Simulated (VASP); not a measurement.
These are PBE GGA, VASP's PBE PAW potentials (set 64) (plane waves; VASP) values and carry that method's errors.

A VASP calculation is set up with these files.

POSCAR:
```
Rh, (111) planes slid
1
    2.6870060000     0.0000000000     0.0000000000
   -1.3435030000     2.3270150000     0.0000000000
   -1.0076270000    -0.5817540000    19.7453790000
Rh
9
Direct
  0.0000500000   0.0000250000   0.0001000000
  0.7222720000   0.3611360000   0.1112110000
  0.4444940000   0.7222470000   0.2223220000
  0.1667170000   0.0833580000   0.3334330000
  0.8889390000   0.4444690000   0.4445440000
  0.6111610000   0.8055810000   0.5556560000
  0.3333830000   0.1666920000   0.6667670000
  0.0556060000   0.5278030000   0.7778780000
  0.7778280000   0.8889140000   0.8889890000
```

### INCAR
```
ALGO = Normal
EDIFF = 1E-6
ENCUT = 400
GGA = PE
ISMEAR = 1
LASPH = .TRUE.
LCHARG = .FALSE.
LMAXMIX = 4
LORBIT = 11
LREAL = Auto
LVHAR = .TRUE.
LWAVE = .FALSE.
NELM = 100
NELMIN = 4
PREC = Normal
SIGMA = 0.1
SYMPREC = 1E-4
SYSTEM = Rh, (111) planes slid
```

File KPOINTS:
```
Automatic mesh
0
Gamma
14 14 2
0 0 0
```

POTCAR, in this order: Rh_pv (PBE.64 set). Program: vasp_std. Read from the step before: WAVECAR.

Q: What will the output report for the number of irreducible k-points (NKPTS), largest plane-wave count, number of space-group operations, FFT grid (NGX, NGY, NGZ)?

A: 
```json
{
  "number of irreducible k-points (NKPTS)": "114",
  "largest_plane_wave_count": "2300",
  "number_of_space_group_operations": "4",
  "FFT grid (NGX, NGY, NGZ)": "14 × 14 × 98"
}
```

The cell is a supercell, built from Rh (fcc).
